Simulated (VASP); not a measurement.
A (001) film of ZnS (zinc blende) is held to a substrate: both in-plane axes are strained alike, while the normal axis and the ions relax (no surfaces; a periodic cell). The unstrained cell:

Zinc-blende ZnS is cubic; the tetragonal cell used here for the film has the space group I-4m2 (No. 119), Pearson symbol tI4. Conventional cell: a = b = 3.749 Å, c = 5.294 Å, α = β = γ = 90.00°. Zn on 2a has 4 S at 2.294 Å (tetrahedral). S on 2d sees 4 Zn at 2.294 Å (tetrahedral). (Neighbours: up to the widest gap in distance over summed covalent radii, below 1.35, at either atom; cation-cation and far metal-metal contacts left out.)

The numbers are results of LDA (Ceperley-Alder, Perdew-Zunger), VASP's LDA PAW potentials (set 64) (plane waves; VASP), not measurements. The films relaxed at 500 eV, and energies and bands are at 400 eV on a 6×6×4 Γ-centred mesh. The normal strain counts from the row without strain; gaps come from mesh and path in this cell's own zone, into which the crystal's zone is folded, and 0.00 means none. mBJ runs use the same cells.

| in-plane strain (%) | strain along the normal (%) | E over the lowest row (meV/atom) | gap, LDA (eV) | gap, mBJ (eV) |
|---|---|---|---|---|
| -3 | +3.59 | 11.6 | 2.16 | 3.91 |
| -2 | +2.41 | 5.1 | 2.16 | 3.91 |
| -1 | … | … | … | … |
| +0 | +0.00 | 0.0 | 2.15 | 3.91 |
| +1 | -1.15 | 1.0 | 2.06 | 3.83 |
| +2 | … | … | … | … |
| +3 | -3.67 | 9.5 | 1.90 | 3.68 |

**Question.** Some entries are withheld; supply them.

**Answer.** 
- +2, strain along the normal (%): -2.38
- +2, E over the lowest row (meV/atom): 4.2
- +2, gap, LDA (eV): 1.97
- +2, gap, mBJ (eV): 3.75
- -1, strain along the normal (%): +1.23
- -1, E over the lowest row (meV/atom): 1.3
- -1, gap, LDA (eV): 2.16
- -1, gap, mBJ (eV): 3.91

Runs of the series that failed, ran out of time, didn't relax or are held back are left out.

The compound is ZnS in the zinc blende structure.
